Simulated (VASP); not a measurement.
# Sc2AsP (CuAu-ordered zincblende type (invented)) (Pmm2) in VASP: relaxation of the atoms with PBEsol

Aim: the relaxation of the atoms of Sc2AsP (CuAu-ordered zincblende type (invented)) with PBEsol.

All numbers are computed with VASP 6.6.1; they aren't measurements. Logs are shortened: lines on timing, memory, paths and dates and some standing lists are left out, and cuts for length are marked.

## (1) The cell of the first run

It takes space group Pmm2 (No. 25, orthorhombic). The conventional cell has a = 4.217 Å, b = 4.238 Å, c = 5.930 Å, α = 90.00°, β = 90.00°, γ = 90.00°. P (site symmetry mm2) has 4 Sc at 2.55 Å within 3.4 Å. As (site symmetry mm2) has 4 Sc at 2.61 to 2.62 Å within 3.4 Å. Within 3.4 Å of Sc (site symmetry mm2) lie 2 P at 2.55 Å and 2 As at 2.62 Å. Within 3.4 Å of Sc (site symmetry mm2) lie 2 P at 2.55 Å and 2 As at 2.61 Å.

## (2) Relaxation of the atoms, PBEsol (strain xx of +0.005)

INCAR

```
  PREC = Accurate
  ENCUT = 520
  EDIFF = 1E-6
  ISMEAR = 0
  SIGMA = 0.01
  LREAL = False
  LASPH = True
  NELM = 80
  ALGO = Normal
  ISIF = 2
  LWAVE = False
  LCHARG = False
  GGA = PS
  IBRION = 2
  NSW = 50
  EDIFFG = -0.002
```

KPOINTS

```
Automatic mesh
0
Gamma
  6 6 4
```

POSCAR

```
Sc2AsP
1.0
    4.2377182194      0.0000000000      0.0000000000
    0.0000000000      4.2166350442      0.0000000000
    0.0000000000      0.0000000000      5.9302040237
P As Sc
1 1 2
Direct
    0.0000000000      0.0000000000      0.0000000000
    0.5000000000      0.5000000000      0.5000000000
    0.0000000000      0.5000000000      0.2405413172
    0.5000000000      0.0000000000      0.7594586828
```

Potentials or basis: VASP PAW PBE potentials, release 64 (P, As, Sc_sv).

Run with:

```console
cat potpaw_PBE.64/P/POTCAR potpaw_PBE.64/As/POTCAR potpaw_PBE.64/Sc_sv/POTCAR > POTCAR
mpirun -np 1 vasp_std > vasp.out
```

OUTCAR:

```text
PREC = Accurate
   ENCUT = 520
   EDIFF = 1E-6
   ISMEAR = 0
   LREAL = False
   LASPH = True
   NELM = 80
   ISIF = 2
   GGA = PS
   IBRION = 2
   NSW = 50
   EDIFFG = -0.002

 ion  position               nearest neighbor table
   1  0.000  0.000  0.000-   3 2.55   3 2.55   4 2.55   4 2.55
   2  0.500  0.500  0.500-   4 2.61   4 2.61   3 2.62   3 2.62
   3  0.000  0.500  0.241-   1 2.55   1 2.55   2 2.62   2 2.62
   4  0.500  0.000  0.759-   1 2.55   1 2.55   2 2.61   2 2.61

  LATTYP: Found a simple orthorhombic cell.
 ALAT       =     4.2166350442
 B/A-ratio  =     1.0050000000
 C/A-ratio  =     1.4063830428

  Lattice vectors:

 A1 = (   0.0000000000,  -4.2166350442,   0.0000000000)
 A2 = (   4.2377182194,   0.0000000000,   0.0000000000)
 A3 = (   0.0000000000,   0.0000000000,   5.9302040237)

Analysis of symmetry for initial positions (statically):
=====================================================================
 Subroutine PRICEL returns:
 Original cell was already a primitive cell.

 Routine SETGRP: Setting up the symmetry group for a
 simple orthorhombic supercell.

 Subroutine GETGRP returns: Found  4 space group operations
 (whereof  4 operations were pure point group operations)
 out of a pool of  8 trial point group operations.

The static configuration has the point symmetry C_2v.

Analysis of symmetry for dynamics (positions and initial velocities):
=====================================================================
 Subroutine PRICEL returns:
 Original cell was already a primitive cell.

 Routine SETGRP: Setting up the symmetry group for a
 simple orthorhombic supercell.

 Subroutine GETGRP returns: Found  4 space group operations
 (whereof  4 operations were pure point group operations)
 out of a pool of  8 trial point group operations.

The dynamic configuration has the point symmetry C_2v.

 Subroutine INISYM returns: Found  4 space group operations
 (whereof  4 operations are pure point group operations),
 and found     1 'primitive' translations

----------------------------------------------------------------------------------------

                                     Primitive cell

  volume of cell :     105.9663

  direct lattice vectors                    reciprocal lattice vectors
     4.237718219  0.000000000  0.000000000     0.235976048  0.000000000  0.000000000
     0.000000000  4.216635044  0.000000000     0.000000000  0.237155929  0.000000000
     0.000000000  0.000000000  5.930204024     0.000000000  0.000000000  0.168628262

  length of vectors
     4.237718219  4.216635044  5.930204024     0.235976048  0.237155929  0.168628262

  position of ions in fractional coordinates (direct lattice)
     0.000000000  0.000000000  0.000000000
     0.500000000  0.500000000  0.500000000
     0.000000000  0.500000000  0.240541317
     0.500000000  0.000000000  0.759458683

  ion indices of the primitive-cell ions
   primitive index   ion index
                 1           1
                 2           2
                 3           3
                 4           4

----------------------------------------------------------------------------------------

 KPOINTS: Automatic mesh

Automatic generation of k-mesh.
 Grid dimensions read from file:
 generate k-points for:    6    6    4

 Generating k-lattice:

  Cartesian coordinates                     Fractional coordinates (reciprocal lattice)
     0.039329341  0.000000000  0.000000000     0.166666667  0.000000000  0.000000000
     0.000000000  0.039525988  0.000000000     0.000000000  0.166666667  0.000000000
     0.000000000  0.000000000  0.042157066     0.000000000  0.000000000  0.250000000

  Length of vectors
     0.039329341  0.039525988  0.042157066

  Shift w.r.t. Gamma in fractional coordinates (k-lattice)
     0.000000000  0.000000000  0.000000000

 Subroutine IBZKPT returns following result:
 ===========================================

 Found     48 irreducible k-points:

 Following reciprocal coordinates:
            Coordinates               Weight
  0.000000  0.000000  0.000000      1.000000
  0.166667  0.000000  0.000000      2.000000
  0.333333  0.000000  0.000000      2.000000
  0.500000  0.000000  0.000000      1.000000
  0.000000  0.166667  0.000000      2.000000
  0.166667  0.166667  0.000000      4.000000
[... 16 lines left out ...]
  0.333333  0.166667  0.250000      8.000000
  0.500000  0.166667  0.250000      4.000000
 [... further k-points ...]
   k-points           NKPTS =     48   k-points in BZ     NKDIM =     48   number of bands    NBANDS=     20
   number of dos      NEDOS =    301   number of ions     NIONS =      4
   total plane-waves  NPLWV =  49152
   dimension x,y,z NGX =    32 NGY =   32 NGZ =   48
   dimension x,y,z NGXF=    64 NGYF=   64 NGZF=   96
   ions per type =               1   1   2
   NGX,Y,Z   is equivalent  to a cutoff of  12.55, 12.62, 13.46 a.u.
   NGXF,Y,Z  is equivalent  to a cutoff of  25.11, 25.23, 26.91 a.u.
 SYSTEM =  unknown system
   PREC   = accura    normal or accurate (medium, high low for compatibility)
   ISTART =      0    job   : 0-new  1-cont  2-samecut
   ICHARG =      2    charge: 1-file 2-atom 10-const
   ISPIN  =      1    spin polarized calculation?
   LNONCOLLINEAR =      F non collinear calculations
   LSORBIT =      F    spin-orbit coupling
   LASPH  =      T    aspherical Exc in radial PAW
   ENCUT  =  520.0 eV  38.22 Ry    6.18 a.u.   7.88  7.84 11.03*2*pi/ulx,y,z
   NELM   =     80;   NELMIN=  2; NELMDL= -5     # of ELM steps
   EDIFF  = 0.1E-05   stopping-criterion for ELM
   LREAL  =      F    real-space projection
   EDIFFG = -.2E-02   stopping-criterion for IOM
   NSW    =     50    number of steps for IOM
   IBRION =      2    ionic relax: 0-MD 1-quasi-New 2-CG
   NFREE  =      1    steps in history (QN), initial steepest desc. (CG)
   ISIF   =      2    stress and relaxation
   ISYM   =      2    0-nonsym 1-usesym 2-fastsym
   POTIM  = 0.5000    time-step for ionic-motion
   TEBEG  =    0.0;   TEEND  =   0.0 temperature during run
   PSTRESS=    0.0 pullay stress
   NELECT =      32.0000    total number of electrons
   NUPDOWN=      -1.0000    fix difference up-down
   EMIN   =  10.00;   EMAX   =-10.00  energy-range for DOS
   EFERMI =   0.00;   METHOD = LEGACY
   ISMEAR =     0;   SIGMA  =   0.01  broadening in eV -4-tet -1-fermi 0-gaus
   EFERMI_NEDOS =   21; number of points for ismear=-14 and -15
   IALGO  =     38    algorithm
   IMIX   =      4    mixing-type and parameters
     AMIX     =   0.40;   BMIX     =  1.00
     AMIX_MAG =   1.60;   BMIX_MAG =  1.00
  volume/ion in A,a.u.               =      26.49       178.77
  Fermi-wavevector in a.u.,A,eV,Ry     =   1.098337  2.075556 16.413306  1.206344
  Thomas-Fermi vector in A             =   2.234713
   LORBIT       =      0    0 simple, 1 ext, 2 COOP (PROOUT), +10 PAW based schemes
   GGA     = PS    functional components
   LHFCALC =     F    Hartree Fock is set to
   AEXX    =    0.0000 exact exchange contribution
   IVDW    =     0    specifies the selected vdW correction
   LEPSILON=     F    determine dielectric tensor
   LRPA    =     F    only Hartree local field effects (RPA)
 conjugate gradient relaxation of ions
 non-spin polarized calculation
 Gauss-broadening in eV      SIGMA  =   0.01
  energy-cutoff  :      520.00
  volume of cell :      105.97
 maximum number of plane-waves:      2880
 NGX is ok and might be reduce to    32
   NGX = 15   NGY = 15   NGZ = 23

--------------------------------------- Ionic step        1  -------------------------------------------

 number of electron      32.0000004 magnetization

 Free energy of the ion-electron system (eV)
  ---------------------------------------------------
  ext. energy  EPLUGINS =         0.00000000
  ---------------------------------------------------
  free energy    TOTEN  =       -27.52457071 eV

  energy without entropy =      -27.52457071  energy(sigma->0) =      -27.52457071

------------------------ aborting loop because EDIFF is reached ----------------------------------------

  FORCE on cell =-STRESS in cart. coord.  units (eV):
  Direction    XX          YY          ZZ          XY          YZ          ZX
  --------------------------------------------------------------------------------------
  -------------------------------------------------------------------------------------
  Total       -0.2447104      0.0500525     -0.0837631      0.0000000      0.0000000      0.0000000
  in kB       -3.6999447      0.7567780     -1.2664727      0.0000000      0.0000000      0.0000000
  external PRESSURE =      -1.4032132 kB  Pullay stress =       0.0000000 kB
[... 175 lines left out ...]
  energy  without entropy=      -27.5248776255  energy(sigma->0) =      -27.52487763

--------------------------------------- Ionic step        6  -------------------------------------------

 number of electron      32.0000004 magnetization

 Free energy of the ion-electron system (eV)
  ---------------------------------------------------
  ext. energy  EPLUGINS =         0.00000000
  ---------------------------------------------------
  free energy    TOTEN  =       -27.52487811 eV

  energy without entropy =      -27.52487811  energy(sigma->0) =      -27.52487811

 E-fermi :   1.7127     XC(G=0):  -9.0384

 val. band max:        1.6539700330   @ k =   0.0000   0.0000   0.0000
 cond. band min:       2.9900459861   @ k =   0.5000   0.5000   0.0000
 fundamental gap:      1.3360759531
 Fermi energy:         1.7126758291

 k-point     1 :       0.0000    0.0000    0.0000
  band No.  band energies     occupation
      1     -46.7589      2.00000
      2     -46.7554      2.00000
      3     -25.5127      2.00000
      4     -25.4897      2.00000
      5     -25.4889      2.00000
      6     -25.4724      2.00000
[... 12 lines left out ...]
     19       4.4603      0.00000
[... 513 lines left out ...]
      4     -25.4985      2.00000
      5     -25.4915      2.00000
      6     -25.4843      2.00000
[... 12 lines left out ...]
     19       4.5403      0.00000
     20       4.6392      0.00000

 [... further k-points ...]
[... 5 lines left out ...]
  --------------------------------------------------------------------------------------
  -------------------------------------------------------------------------------------
  Total       -0.1259181     -0.0644353     -0.0866505      0.0000000      0.0000000      0.0000000
  in kB       -1.9038428     -0.9742423     -1.3101284      0.0000000      0.0000000      0.0000000
  external PRESSURE =      -1.3960711 kB  Pullay stress =       0.0000000 kB
[... 19 lines left out ...]
  FREE ENERGIE OF THE ION-ELECTRON SYSTEM (eV)
  ---------------------------------------------------
  free  energy   TOTEN  =       -27.5248781116 eV

  energy  without entropy=      -27.5248781116  energy(sigma->0) =      -27.52487811

 reached required accuracy - stopping structural energy minimisation
```

It took 3.9 min on 1 thread of Intel Xeon Platinum 8259CL at 2.50GHz (Skylake/Cascade Lake), shared host; peak memory 0.28 GiB.

What came out:

```
Free energy               : -27.5249 eV
Energy gained by relaxing : 0.1 meV/atom
Ionic steps               : 6
Pressure after relaxing   : -0.1 GPa
Band gap on the k mesh    : 1.34 eV (least direct gap 1.37 eV)
```

The path:
| step | energy change (eV) | largest force (eV/Å) | pressure (GPa) |
| --- | --- | --- | --- |
| 1 | 0.0000 | 0.0578 | -0.14 |
| 2 | -0.0003 | 0.0240 | -0.14 |
| 3 | -0.0003 | 0.0062 | -0.14 |
| 4 | -0.0003 | 0.0034 | -0.14 |
| 5 | -0.0003 | 0.0026 | -0.14 |
| 6 | -0.0003 | 0.0012 | -0.14 |

Final structure:
```cif
data_structure
_symmetry_space_group_name_H-M 'P 1'
_symmetry_Int_Tables_number 1
_cell_length_a 4.2377
_cell_length_b 4.2166
_cell_length_c 5.9302
_cell_angle_alpha 90.000
_cell_angle_beta 90.000
_cell_angle_gamma 90.000
_cell_volume 105.97
loop_
_atom_site_label
_atom_site_type_symbol
_atom_site_fract_x
_atom_site_fract_y
_atom_site_fract_z
_atom_site_occupancy
P1 P 0.00000 0.00000 0.99943 1
As1 As 0.50000 0.50000 0.49945 1
Sc1 Sc 0.00000 0.50000 0.24090 1
Sc2 Sc 0.50000 0.00000 0.76023 1
```

Caveat: the cell differs from its parent crystal (strain xx of +0.005); the PAW data sets were made with another functional, which shifts forces and pressure a little.
